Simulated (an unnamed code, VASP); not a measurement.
# CuF: VASP beside the unnamed code

Aim: how closely do two programs agree when they are given the same cell, functional and k mesh? The cell is generated by rule, not measured, and may not be a known phase. The cell is taken from a series of runs on this material, whose earlier steps may have relaxed or scaled it; both programs get it as it stands.

Main program and level: unnamed code; plane waves, with VASP 6.6.1 beside it; zone-centre phonons at PBEsol.

The structure was built from a prototype and need not be the compound's stable phase.

### 1. The structure

It takes space group Fmm2 (No. 42, orthorhombic). Conventional cell: a = 2.713 Å, b = 4.866 Å, c = 6.857 Å, α = 90.00°, β = 90.00°, γ = 90.00°. Nearest to Cu lie 3 F at 1.88 to 2.06 Å. F has 3 Cu at 1.88 to 2.06 Å nearest. Farther neighbours and most contacts between anions are not listed.

### 2. The unnamed code: zone-centre phonons, PBEsol

The unnamed code runs on its default PAW (the set named soft_2) files.

Second derivatives magnify differences that forces hide, and they need a tight electronic threshold.

Input file input.yaml:

```yaml
crystal:
  lattice:
    - [0.0, 2.4332054583, 3.4286448779]
    - [1.3564660599, 0.0, 3.4286448779]
    - [1.3564660599, 2.4332054583, 0.0]
  atoms:
    - { symbol: Cu, position: [0.3004998202, 0.3004998202, 0.6995001798] }
    - { symbol: F, position: [0.5745001798, 0.5745001798, 0.4254998202] }
kpoints:
  mp_grid: { grid: [16, 16, 16] }
hamiltonian:
  xc: pbesol
scf:
  occupations: { method: methfessel_paxton, width: 0.15 }
output:
  eigenvalues: true
phonons:
  method: dfpt
```

The run is started by

```
$ dft run input.yaml --threads 4 --pin off --max-ram 7168MiB --backend cpu --events-out ev --progress --plain --runs-dir out
```

Numbers of over 12 decimals in the logs are rounded to 6 here.

Log:

```text
zone centre: on kpoints.mp_grid the ground state, and the responses unless they are solved on pairs of k-points, stand on 621 of the mesh's 4096 k-points, reduced under 4 symmetry operations, with k and −k counted as one. Each operation leaves every solved displacement unchanged or reverses it
Engine: dft, aarch64-unknown-linux-gnu
Pseudopotentials: kind: paw
Pseudopotential: Cu, paw, valence charge 19, recommended cutoff 420 eV (normal), Cu.paw
Pseudopotential: F, paw, valence charge 7, recommended cutoff 420 eV (normal), F.paw
Functional definition: PBEsol
  exchange = pbesol_x
  correlation = pbesol_c
Crystal: 2 atoms, lattice volume = 22.633 Å³
Basis set: ecut = 420 eV, 439 PW (Γ), exchange–correlation on 60×60×60 points (8 copies of the dense FFT grid, shifted against one another)
Bands: 17, of which v1, the nominal top of the filled ones, is band 13 counted from 1 (12 counted from 0)
Symmetry: 4 space group operations
k-points: 621 of 4096 (time reversal used)
Non-local potential: Cu, projectors of the file, l = 0: 3, l = 1: 2, l = 2: 3, l = 3: 1
Non-local potential: F, projectors of the file, l = 0: 2, l = 1: 2, l = 2: 1
PAW form: soft (Blöchl's): semilocal exchange-correlation on the pseudo side does not see the compensation charge
PAW frozen core: Cu, regenerated for the run's functional, and the local potential with it (the file was generated under x = pbe(κ = 0.804, μ = 0.219515), c = pbe(β = 0.066725))
PAW frozen core: F, regenerated for the run's functional, and the local potential with it (the file was generated under x = pbe(κ = 0.804, μ = 0.219515), c = pbe(β = 0.066725))
PAW one-centre angular grid: Cu, 590 points (default); XC on 64 Gauss nodes
PAW one-centre angular grid: F, 110 points (default); XC on 64 Gauss nodes
Initial density: superposition of atomic densities (neutral atoms: chi_scale 0, normalization atom), corrected by the library's trained network
Initial wavefunctions: pseudopotential atomic-orbital guess
Functional: x = pbesol(κ = 0.804, μ = 0.123457), c = pbesol(β = 0.046)
SCF iter   1: F=—  HF=-7388.160948 eV  |F-HF|=—  |Δ(HF+E_count)|=         —  Δρ=2.27e-2  dr2=7.39e-2  ethr=1.77e-3  ⟨swp⟩=4.8  Hψ=44414  notcnv=0
preconditioner: auto → none  [metal: Δε(μ)=0.035 eV  Ē_g=14.898 eV  σ=0.150 eV  W_gap=0.20  n_scr=4 (ndim 8)  ℏωp=33.1 eV  f_vac=0.036  D(μ)=0.32/eV (n_scr^D=0)  sad-step TF]
SCF iter   2: F=—  HF=-7388.142075 eV  |F-HF|=—  |Δ(HF+E_count)|=   1.89e-2  S|Δr|=    0.00e0  Δρ=5.72e-3  dr2=5.59e-3  ethr=2.84e-4  ⟨swp⟩=2.5  Hψ=22743  notcnv=0
SCF iter   3: F=—  HF=-7388.142796 eV  |F-HF|=—  |Δ(HF+E_count)|=   7.21e-4  S|Δr|=    0.00e0  Δρ=1.01e-2  dr2=1.32e-2  ethr=2.15e-5  ⟨swp⟩=2.0  Hψ=19765  notcnv=0
SCF iter   4: F=—  HF=-7388.140158 eV  |F-HF|=—  |Δ(HF+E_count)|=   2.64e-3  S|Δr|=    0.00e0  Δρ=1.25e-3  dr2=1.76e-4  ethr=2.15e-5  ⟨swp⟩=2.1  Hψ=18637  notcnv=0
SCF iter   5: F=—  HF=-7388.140132 eV  |F-HF|=—  |Δ(HF+E_count)|=   2.58e-5  S|Δr|=    0.00e0  Δρ=3.01e-4  dr2=1.07e-5  ethr=6.76e-7  ⟨swp⟩=2.7  Hψ=15666  notcnv=0
SCF iter   6: F=—  HF=-7388.140134 eV  |F-HF|=—  |Δ(HF+E_count)|=   1.61e-6  S|Δr|=    0.00e0  Δρ=4.32e-5  dr2=2.52e-7  ethr=4.10e-8  ⟨swp⟩=2.0  Hψ=13600  notcnv=0
SCF iter   7: F=—  HF=-7388.140132 eV  |F-HF|=—  |Δ(HF+E_count)|=   1.67e-6  S|Δr|=    0.00e0  Δρ=8.60e-6  dr2=8.58e-9  ethr=9.68e-10  ⟨swp⟩=2.8  Hψ=15962  notcnv=0
SCF iter   8: F=—  HF=-7388.140132 eV  |F-HF|=—  |Δ(HF+E_count)|=   1.49e-9  S|Δr|=    0.00e0  Δρ=9.70e-7  dr2=1.36e-10  ethr=3.30e-11  ⟨swp⟩=2.9  Hψ=17323  notcnv=0
SCF iter   9: F=-7388.140132 eV  HF=-7388.140132 eV  |F-HF|=1.82e-12  |Δ(HF+E_count)|=  2.64e-11  S|Δr|=    0.00e0  Δρ=2.80e-7  dr2=8.62e-12  ethr=1.00e-12  ⟨swp⟩=5.7  Hψ=46623  notcnv=0
the search or the solves at the SCF's close seem to have found levels that the self-consistency loop had missed (the run counts 1). By its estimate they hold under 1e-12 electrons; where the run keeps them, the occupations were computed again with them
SCF 1 converged in 9 iterations: F = -7388.140132 eV  dr2 = 8.62e-12
  greatest PAW one-centre occupation: 1.000 electrons in one spin orbital (limit 2), on the Cu atom at site 0 (counted from 0), in its partial waves of l = 0
DFPT response loops at Γ: preconditioner auto → Kerker (q_TF=auto, 2.792 Å⁻¹) (partly filled bands, converged f_vac=0.033); β = 1.00, the filter's whole step (`scf.mixing.beta` (0.50) is not read by the response loops under this deck's `scf.mixing.preconditioner`; to damp them name `kerker` or `kerker_dos`, under which they read `scf.mixing.beta`, and type it under 1.00, their step now; both keys bind the ground state too); Broyden in place of MSR1
SCF converged after 9 iterations
Stability not checked: this state was not tested for a lower state beside it, because cold or Methfessel-Paxton smearing, or corrected tetrahedra, fill the levels in a way that the test cannot read (fill_not_monotonic; see scf.lower_state_search)
Free energy (F): -7388.140132 eV
Harris-Foulkes:  -7388.140132 eV  (|F-HF|=1.82e-12)
Internal energy: -7388.142029 eV  (E = F + TS)
E sigma→0 (E₀):  -7388.140607 eV
Entropy (-TS):   0.001897 eV (0.949 meV/atom)
Fermi energy:    9.784857 eV
--- Per-component energies (eV) ---
  E_band       = -476.394226
  E_kinetic    = 504.567131
  E_local      = -5250.230180  (includes V_loc(G=0)·N_el)
  E_nonlocal   = 478.096067
  E_hartree    = 2268.562945
  E_xc         = -164.724850
  E_vxc        = -212.966368  (∫ρ·V_xc dr)
  E_paw        = -1829.681264  (= ΣΔE_a)
  E_vpaw       = -532.989296  (= ΣTr[D̂ρ^β])
  E_aug_tail   = 0.002282  (compensation charges beyond the density's cutoff)
  E_ewald      = -3394.982806
  E_core_change = 0.248645  (= ΣΔE_core)
  E_smearing   = 0.001897  (= −TS)
  E_closure    = -0.000000  (closes the sum)
  Σ components = -7388.140132   (vs F -7388.140132, Δ=0.00e0)
--- Band table (eV; the first three rows and the last of 621) ---
  k-point 0: bands = [... 9 lower, 8.0853, 8.1224, 8.5706, 9.6053, 9.6532, 21.2738, 23.0624, 30.3591]
  k-point 1: bands = [... 9 lower, 8.0977, 8.1292, 8.5670, 9.4471, 9.8762, 21.1693, 23.3121, 29.3052]
  k-point 2: bands = [... 9 lower, 8.0710, 8.2107, 8.5584, 9.3371, 10.1878, 20.9711, 23.9171, 27.5436]
  k-point 620: bands = [... 9 lower, 7.9671, 8.1043, 8.7174, 8.9400, 12.9545, 15.4934, 29.9657, 30.9203]
--- Phonons (Γ-DFPT): 6 representative perturbations + reference, on 621 of 4096 k-points (Σ response iterations 23) ---
  k mesh reduced under 4 symmetry operations, with k and −k counted as one. Each operation leaves every solved displacement unchanged or reverses it
  ASR residual: 6.934e-5 → 0.000e0 eV/Å²; symmetrization residual: 1.589e-6 eV/Å²
  ASR residual per site (eV/Å²): 6.93e-5 5.77e-5
  Γ frequencies (cm⁻¹): -135.79 0.00 0.00 0.00 99.90 463.29
  non-analytic LO–TO correction: not included (Born effective charges unavailable; polar crystals: no LO–TO splitting at Γ)
```

Run time: 45 s. Hardware: 4 threads of Arm Neoverse V2, shared host.

The column dr2 measures how far the density is from self-consistency, as an energy; F and HF (Harris–Foulkes) agree once it is small.

(Part 1 of 2 ends here.)

[Lines on the potential files, build, host, timing and source positions are cut from VASP's logs without a mark.]

[Logs are printed without paths, hosts, clocks, repeated set-up lines and the standing remarks that a program may print on its own settings, such as how far it seeks lower states.]

[Hosts, paths, dates, database ids (printed as entryN), source tags and the programs' standing remarks are cut or masked in the printed files.]
